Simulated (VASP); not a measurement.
# SrCrF6 (R-3m) in VASP: single point with r2SCAN

Aim: the single point of SrCrF6 with r2SCAN.

Everything below comes from runs of VASP 6.6.1. Logs are shortened: lines on timing, memory, paths and dates and some standing lists are left out, and cuts for length are marked.

**1. The cell of the first run**

Symmetry: R-3m, No. 166, trigonal system. The conventional cell has a = 7.128 Å, b = 7.128 Å, c = 6.707 Å, α = 90.00°, β = 90.00°, γ = 120.00°. Sr (site symmetry -3m) has 12 F at 2.63 to 2.74 Å and 2 Cr at 3.35 Å within 3.5 Å. Within 2.4 Å of Cr (site symmetry -3m) lie 6 F at 1.81 Å. F (site symmetry m) has 1 Cr at 1.81 Å within 2.4 Å.

**2. Single point, r2SCAN**

Input file POSCAR:

```
SrCrF6
1.0
    3.5639333900      2.0576397600      2.2355642200
   -3.5639333900      2.0576397600      2.2355642200
    0.0000000000     -4.1152805200      2.2355642200
Sr Cr F
1 1 6
Direct
    0.5000000000      0.5000000000      0.5000000000
    0.0000000000      0.0000000000      0.0000000000
    0.2760000000      0.9160000000      0.2760000000
    0.2760000000      0.2760000000      0.9160000000
    0.9160000000      0.2760000000      0.2760000000
    0.7240000000      0.0840000000      0.7240000000
    0.0840000000      0.7240000000      0.7240000000
    0.7240000000      0.7240000000      0.0840000000
```

Input file INCAR.step1:

```
PREC = Accurate
ENCUT = 770
ISMEAR = -1
SIGMA = 0.1
LREAL = False
LASPH = True
NELM = 120
NBANDS = 43
GGA = PE
ALGO = Normal
EDIFF = 1E-5
LWAVE = True
LCHARG = False
GGA_COMPAT = False
```

Input file INCAR.step2:

```
PREC = Accurate
ENCUT = 770
EDIFF = 1E-6
ISMEAR = -1
SIGMA = 0.1
LREAL = False
LASPH = True
NELM = 120
ALGO = Normal
ISIF = 2
LWAVE = False
LCHARG = True
METAGGA = R2SCAN
LMIXTAU = True
LELF = True
LVHAR = True
NBANDS = 43
ISTART = 1
GGA_COMPAT = False
```

Input file KPOINTS:

```
Automatic mesh
0
Gamma
  5 5 5
```

Potentials or basis: VASP PAW PBE potentials, release 64 (Sr_sv, Cr_sv, F).

Launch:

```
cat potpaw_PBE.64/Sr_sv/POTCAR potpaw_PBE.64/Cr_sv/POTCAR potpaw_PBE.64/F/POTCAR > POTCAR
cp INCAR.step1 INCAR
mpirun -np 1 vasp_std > vasp.out
cp INCAR.step2 INCAR
mpirun -np 1 vasp_std > vasp.out
```

OUTCAR:

```text
PREC = Accurate
   ENCUT = 770
   EDIFF = 1E-6
   ISMEAR = -1
   LREAL = False
   LASPH = True
   NELM = 120
   ISIF = 2
   METAGGA = R2SCAN
   ISTART = 1

 ion  position               nearest neighbor table
   1  0.500  0.500  0.500-   3 2.63   5 2.63   6 2.63   7 2.63   4 2.63   8 2.63   7 2.74   6 2.74
                             3 2.74   5 2.74   8 2.74   4 2.74   2 3.35   2 3.35
   2  0.000  0.000  0.000-   3 1.81   5 1.81   6 1.81   7 1.81   4 1.81   8 1.81   1 3.35   1 3.35

   3  0.276  0.916  0.276-   2 1.81   1 2.63   1 2.74
   4  0.276  0.276  0.916-   2 1.81   1 2.63   1 2.74
   5  0.916  0.276  0.276-   2 1.81   1 2.63   1 2.74
   6  0.724  0.084  0.724-   2 1.81   1 2.63   1 2.74
   7  0.084  0.724  0.724-   2 1.81   1 2.63   1 2.74
   8  0.724  0.724  0.084-   2 1.81   1 2.63   1 2.74

  LATTYP: Found a trigonal (rhomboedric) cell.
 ALAT       =     4.6832947774
 COS(alpha) =    -0.1582069438

  Lattice vectors:

 A1 = (   3.5639333900,   2.0576397600,   2.2355642200)
 A2 = (  -3.5639333900,   2.0576397600,   2.2355642200)
 A3 = (   0.0000000000,  -4.1152805200,   2.2355642200)

Analysis of symmetry for initial positions (statically):
=====================================================================
 Subroutine PRICEL returns:
 Original cell was already a primitive cell.

 Routine SETGRP: Setting up the symmetry group for a
 trigonal (rhombohedral) supercell.

 Subroutine GETGRP returns: Found 12 space group operations
 (whereof 12 operations were pure point group operations)
 out of a pool of 12 trial point group operations.

The static configuration has the point symmetry D_3d.

Analysis of symmetry for dynamics (positions and initial velocities):
=====================================================================
 Subroutine PRICEL returns:
 Original cell was already a primitive cell.

 Routine SETGRP: Setting up the symmetry group for a
 trigonal (rhombohedral) supercell.

 Subroutine GETGRP returns: Found 12 space group operations
 (whereof 12 operations were pure point group operations)
 out of a pool of 12 trial point group operations.

The dynamic configuration has the point symmetry D_3d.

 Subroutine INISYM returns: Found 12 space group operations
 (whereof 12 operations are pure point group operations),
 and found     1 'primitive' translations

----------------------------------------------------------------------------------------
[... 104 lines left out ...]
   NFREE  =      0    steps in history (QN), initial steepest desc. (CG)
   ISIF   =      2    stress and relaxation
   ISYM   =      2    0-nonsym 1-usesym 2-fastsym
   POTIM  = 0.5000    time-step for ionic-motion
   TEBEG  =    0.0;   TEEND  =   0.0 temperature during run
   PSTRESS=    0.0 pullay stress
   NELECT =      66.0000    total number of electrons
   NUPDOWN=      -1.0000    fix difference up-down
   EMIN   =  10.00;   EMAX   =-10.00  energy-range for DOS
   EFERMI =   0.00;   METHOD = LEGACY
   ISMEAR =    -1;   SIGMA  =   0.10  broadening in eV -4-tet -1-fermi 0-gaus
   EFERMI_NEDOS =   21; number of points for ismear=-14 and -15
   IALGO  =     38    algorithm
   IMIX   =      4    mixing-type and parameters
     AMIX     =   0.40;   BMIX     =  1.00
     AMIX_MAG =   1.60;   BMIX_MAG =  1.00
  volume/ion in A,a.u.               =      12.30        82.97
  Fermi-wavevector in a.u.,A,eV,Ry     =   1.433212  2.708377 27.947670  2.054096
  Thomas-Fermi vector in A             =   2.552755
   LORBIT       =      0    0 simple, 1 ext, 2 COOP (PROOUT), +10 PAW based schemes
   METAGGA = R2SCAN    functional components
   LHFCALC =     F    Hartree Fock is set to
   AEXX    =    0.0000 exact exchange contribution
   IVDW    =     0    specifies the selected vdW correction
   LEPSILON=     F    determine dielectric tensor
   LRPA    =     F    only Hartree local field effects (RPA)
 non-spin polarized calculation
  energy-cutoff  :      770.00
  volume of cell :       98.36
 maximum number of plane-waves:      4798
 NGX is ok and might be reduce to    42
   NGX = 21   NGY = 21   NGZ = 21

 number of electron      66.0000032 magnetization

 Free energy of the ion-electron system (eV)
  ---------------------------------------------------
  ext. energy  EPLUGINS =         0.00000000
  ---------------------------------------------------
  free energy    TOTEN  =       -74.24831907 eV

  energy without entropy =      -73.89780246  energy(sigma->0) =      -74.07306076

 E-fermi :   2.2042     XC(G=0): -10.6687

 val. band max:        2.1972798978   @ k =  -0.4000   0.2000   0.0000
 cond. band min:       2.2155692436   @ k =  -0.4000   0.2000   0.2000
 fundamental gap:      0.0182893458
 Fermi energy:         2.2042175970

 k-point     1 :       0.0000    0.0000    0.0000
  band No.  band energies     occupation
      1     -74.1270      2.00000
      2     -44.3129      2.00000
      3     -44.3128      2.00000
      4     -44.1417      2.00000
      5     -32.8760      2.00000
      6     -23.2513      2.00000
[... 863 lines left out ...]
     42      10.7955      0.00000
     43      12.6784      0.00000

------------------------ aborting loop because EDIFF is reached ----------------------------------------

  FORCE on cell =-STRESS in cart. coord.  units (eV):
  Direction    XX          YY          ZZ          XY          YZ          ZX
  --------------------------------------------------------------------------------------
  -------------------------------------------------------------------------------------
  Total       -0.3542473     -0.3542481      2.2695743      0.0000000     -0.0000003      0.0000000
  in kB       -5.7700524     -5.7700647     36.9672884      0.0000000     -0.0000055      0.0000000
  external PRESSURE =       8.4757237 kB  Pullay stress =       0.0000000 kB

 VOLUME and BASIS-vectors are now :
 -----------------------------------------------------------------------------
  energy-cutoff  :      770.00
  volume of cell :       98.36
      direct lattice vectors                 reciprocal lattice vectors
     3.563933390  2.057639760  2.235564220     0.140294429  0.080998940  0.149104802
    -3.563933390  2.057639760  2.235564220    -0.140294429  0.080998940  0.149104802
     0.000000000 -4.115280520  2.235564220     0.000000000 -0.161997880  0.149104766

 POSITION                                       TOTAL-FORCE (eV/Angst)
 -----------------------------------------------------------------------------------
      0.00000     -0.00000      3.35335         0.000000      0.000000     -0.000000
      0.00000      0.00000      0.00000         0.000000      0.000000     -0.000000
     -2.28092      1.31689      3.28181        -0.119762      0.069145      0.241459
      0.00000     -2.63378      3.28181         0.000000     -0.138290      0.241459
      2.28092      1.31689      3.28181         0.119762      0.069145      0.241459
      2.28092     -1.31689      3.42488         0.119762     -0.069145     -0.241459
     -2.28092     -1.31689      3.42488        -0.119762     -0.069145     -0.241459
      0.00000      2.63378      3.42488         0.000000      0.138290     -0.241459
 -----------------------------------------------------------------------------------
    total drift:                               -0.000000      0.000000     -0.000000

  FREE ENERGIE OF THE ION-ELECTRON SYSTEM (eV)
  ---------------------------------------------------
  free  energy   TOTEN  =       -74.2483190661 eV

  energy  without entropy=      -73.8978024555  energy(sigma->0) =      -74.07306076
```

OUTCAR.step1:

```text
PREC = Accurate
   ENCUT = 770
   ISMEAR = -1
   LREAL = False
   LASPH = True
   NELM = 120
[... 1112 lines left out ...]
      2.28092     -1.31689      3.42488        -0.080522      0.046489     -0.401134
     -2.28092     -1.31689      3.42488         0.080522      0.046489     -0.401134
      0.00000      2.63378      3.42488         0.000000     -0.092978     -0.401134
 -----------------------------------------------------------------------------------
    total drift:                               -0.000000      0.000000     -0.000000

  FREE ENERGIE OF THE ION-ELECTRON SYSTEM (eV)
  ---------------------------------------------------
  free  energy   TOTEN  =       -45.6499529574 eV

  energy  without entropy=      -45.2959761241  energy(sigma->0) =      -45.47296454
```

Run time: 6.1 min. Hardware: 1 thread of AMD EPYC 9R45 (Zen 5), shared host; peak memory 0.33 GiB.

Results:

```yaml
Free_energy: -74.2483 eV
Pressure: 0.8 GPa
Largest_force: 0.278 eV/Å
Band_gap_on_the_k_mesh: zero (filled and empty bands overlap)
```

Forces on the atoms (eV/Å):
```
Sr   0.000  0.000  0.000
Cr   0.000  0.000  0.000
F   -0.120  0.069  0.241
F    0.000 -0.138  0.241
F    0.120  0.069  0.241
F    0.120 -0.069 -0.241
F   -0.120 -0.069 -0.241
F    0.000  0.138 -0.241
```

Stress tensor (GPa, compression positive):
```
-0.58  0.00  0.00
 0.00 -0.58  0.00
 0.00  0.00  3.70
```

Levels at points of the mesh, in eV from the Fermi level:
```
           k point  band 29  band 30  band 31  band 32  band 33  band 34  band 35  band 36
(0.00, 0.00, 0.00)    -3.86    -3.68    -3.68    -3.11     0.05     0.05     0.07     2.77
```

Caveat: the PAW data sets were made with another functional, which shifts forces and pressure a little; the run has no spin polarisation; semilocal functionals often make such compounds metallic where correlation or magnetic order opens a gap, which also shifts bond lengths. Spin polarisation is off, so any magnetic state and its effect on volume and gap are missing.
